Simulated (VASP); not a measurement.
Given:

```xyz
5
Lattice="4.1827 0.0000 0.0000 0.0000 4.1827 0.0000 0.0000 0.0000 4.1827" Properties=species:S:1:pos:R:3 pbc="T T T"
K      2.0913     2.0913     2.0913
Mn     0.0000     0.0000     0.0000
F      2.0913     0.0000     0.0000
F      0.0000     2.0913     0.0000
F      0.0000     0.0000     2.0913
```

Level of theory: LDA (Ceperley-Alder, Perdew-Zunger), VASP's LDA PAW potentials (set 64) (plane waves; VASP). Run with 400 eV cut-off, 4×4×4 Γ-centred mesh, Fermi-Dirac smearing of 0.020 eV, potentials K_sv Mn_pv F.

At this cut-off the stress carries a Pulay error, which pulls relaxed volumes low. The run has a spin-polarised start. With one Mn per cell the order is ferromagnetic. Other spin orders were not tried in this run.

Question: Estimate the cell moment, energy per atom (σ→0), pressure.

Answer: 
```
Quantity                        Value
---------------------  --------------
cell moment                   5.00 μB
energy per atom (σ→0)  -6.070 eV/atom
pressure                   -11.94 GPa
```

Question: Give the moment on each site (PAW-sphere projection).

Answer: 
| site | moment (μB) |
|---|---|
| K1 | 0.00 |
| Mn2 | 4.53 |
| F3 | 0.07 |
| F4 | 0.07 |
| F5 | 0.07 |

The absolute energy has meaning only against runs of the same code, potentials and settings.

The structure comes from a computed database's KMnF3 entry (Pm-3m); how it stands against other phases isn't given here. The cell was not relaxed at this level.
